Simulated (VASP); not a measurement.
Output of a VASP run:

OSZICAR:
```
       N       E                     dE             d eps       ncg     rms          rms(c)
DAV:   1     0.590442438866E+03    0.59044E+03   -0.28099E+04  1488   0.233E+03
DAV:   2     0.697698530389E+01   -0.58347E+03   -0.55928E+03  1689   0.554E+02
DAV:   3    -0.588126887577E+02   -0.65790E+02   -0.65437E+02  1684   0.198E+02
DAV:   4    -0.601752972118E+02   -0.13626E+01   -0.13612E+01  1782   0.308E+01
DAV:   5    -0.601868280926E+02   -0.11531E-01   -0.11531E-01  1677   0.275E+00    0.142E+01
DAV:   6    -0.486793670991E+02    0.11507E+02   -0.39587E+00  1969   0.454E+01    0.100E+01
DAV:   7    -0.450897151994E+02    0.35897E+01   -0.37951E+00  2024   0.215E+01    0.451E+00
DAV:   8    -0.525750498474E+02   -0.74853E+01   -0.23235E+00  1952   0.351E+01    0.151E+00
DAV:   9    -0.446600761247E+02    0.79150E+01   -0.13547E+00  1815   0.247E+01    0.128E+00
DAV:  10    -0.455622243889E+02   -0.90215E+00   -0.53730E-01  1502   0.604E+00    0.522E-01
DAV:  11    -0.455526879427E+02    0.95364E-02   -0.10604E-02  2031   0.226E+00    0.299E-01
DAV:  12    -0.456263123800E+02   -0.73624E-01   -0.11291E-02  1878   0.163E+00    0.178E-01
DAV:  13    -0.456585467511E+02   -0.32234E-01   -0.15534E-02  2040   0.261E+00    0.525E-02
DAV:  14    -0.456655836182E+02   -0.70369E-02   -0.36778E-03  1677   0.566E-01    0.661E-02
DAV:  15    -0.456654748720E+02    0.10875E-03   -0.23762E-04  1719   0.269E-01    0.106E-01
DAV:  16    -0.456660306725E+02   -0.55580E-03   -0.65825E-04  1618   0.357E-01    0.461E-02
DAV:  17    -0.456663871293E+02   -0.35646E-03   -0.13184E-04  1562   0.241E-01    0.126E-02
DAV:  18    -0.456664193052E+02   -0.32176E-04   -0.31102E-05  1761   0.484E-02    0.790E-03
DAV:  19    -0.456664275153E+02   -0.82102E-05   -0.28295E-06  2260   0.465E-02    0.107E-02
DAV:  20    -0.456664300728E+02   -0.25574E-05   -0.62472E-06  1625   0.694E-02    0.118E-02
DAV:  21    -0.456664408658E+02   -0.10793E-04   -0.54555E-06  2119   0.323E-02    0.102E-02
DAV:  22    -0.456664470827E+02   -0.62169E-05   -0.15618E-06  1627   0.250E-02    0.725E-03
DAV:  23    -0.456664503355E+02   -0.32528E-05   -0.52342E-07  1726   0.779E-03    0.484E-03
DAV:  24    -0.456664551726E+02   -0.48371E-05   -0.69079E-07  1635   0.653E-03    0.181E-03
DAV:  25    -0.456664562518E+02   -0.10792E-05   -0.62514E-08   954   0.251E-03    0.115E-03
DAV:  26    -0.456664567577E+02   -0.50591E-06   -0.27872E-08   814   0.229E-03    0.732E-04
DAV:  27    -0.456664571414E+02   -0.38372E-06   -0.16368E-08   814   0.104E-03    0.418E-04
DAV:  28    -0.456664576501E+02   -0.50871E-06   -0.51787E-09   828   0.865E-04    0.126E-04
DAV:  29    -0.456664577784E+02   -0.12833E-06   -0.21752E-09   828   0.379E-04    0.757E-05
DAV:  30    -0.456664578097E+02   -0.31298E-07   -0.13853E-10   814   0.202E-04
   1 F= -.45666458E+02 E0= -.45666458E+02  d E =-.456665E+02
```

File OUTCAR:
```
------------------------ aborting loop because EDIFF is reached ----------------------------------------
  FORCE on cell =-STRESS in cart. coord.  units (eV):
  Direction    XX          YY          ZZ          XY          YZ          ZX
  --------------------------------------------------------------------------------------
  Total        0.0650703      0.0650703      0.1111444      0.0000000      0.0000000      0.0000000
  in kB        1.5021911      1.5021911      2.5658428      0.0000000      0.0000000      0.0000000
  external PRESSURE =       1.8567417 kB  Pullay stress =       0.0000000 kB
  volume of cell :       69.40
      direct lattice vectors                 reciprocal lattice vectors
     4.705816838  0.000000000  0.000000000     0.212502958  0.000000000  0.000000000
     0.000000000  4.705816838  0.000000000     0.000000000  0.212502958  0.000000000
     0.000000000  0.000000000  3.133994811     0.000000000  0.000000000  0.319081575
 POSITION                                       TOTAL-FORCE (eV/Angst)
 -----------------------------------------------------------------------------------
      0.00000      0.00000      0.00000         0.000000     -0.000000      0.000000
      2.35291      2.35291      1.56700         0.000000     -0.000000      0.000000
      1.42676      1.42676      0.00000        -0.004415     -0.004415      0.000000
      3.77967      0.92614      1.56700        -0.004415      0.004415     -0.000000
      0.92614      3.77967      1.56700         0.004415     -0.004415      0.000000
      3.27905      3.27905      0.00000         0.004415      0.004415     -0.000000
 -----------------------------------------------------------------------------------
    total drift:                                0.000000      0.000000      0.000000
  FREE ENERGIE OF THE ION-ELECTRON SYSTEM (eV)
  ---------------------------------------------------
  free  energy   TOTEN  =       -45.6664578097 eV

  energy  without entropy=      -45.6664578097  energy(sigma->0) =      -45.66645781

 reached required accuracy - stopping structural energy minimisation
```
(Selected blocks of OUTCAR.)

**POSCAR**
```
ZnF2
1
    4.7058168384     0.0000000000     0.0000000000
    0.0000000000     4.7058168384     0.0000000000
    0.0000000000     0.0000000000     3.1339948109
Zn F
2 4
Direct
  1.0000000000   0.0000000000   0.0000000000
  0.5000000000   0.5000000000   0.5000000000
  0.3031916118   0.3031916118   0.0000000000
  0.8031916118   0.1968083882   0.5000000000
  0.1968083882   0.8031916118   0.5000000000
  0.6968083882   0.6968083882   0.0000000000
```

Q: Write an INCAR and KPOINTS that could have produced this output.

A: One answer among several that fit: the input of the run itself, r2SCAN meta-GGA, plane waves, VASP's PBE PAW potentials (set 64).

**INCAR**
```
SYSTEM = ZnF2
PREC = Accurate; ENCUT = 520; LREAL = .False.
LASPH = .True.
EDIFF = 1E-7; NELM = 100; ALGO = Normal
LMAXMIX = 4; LMIXTAU = .True.
ISMEAR = 0; SIGMA = 0.05
METAGGA = R2SCAN
IBRION = 2; NSW = 30; ISIF = 4
EDIFFG = -0.01
LWAVE = .False.; LCHARG = .False.
```

KPOINTS:
```
Automatic mesh
0
Gamma
5 5 7
0 0 0
```

POTCAR, in this order: Zn F (PBE.64 set). Program: vasp_std.

The compound is ZnF2 in the rutile structure. It was relaxed first.
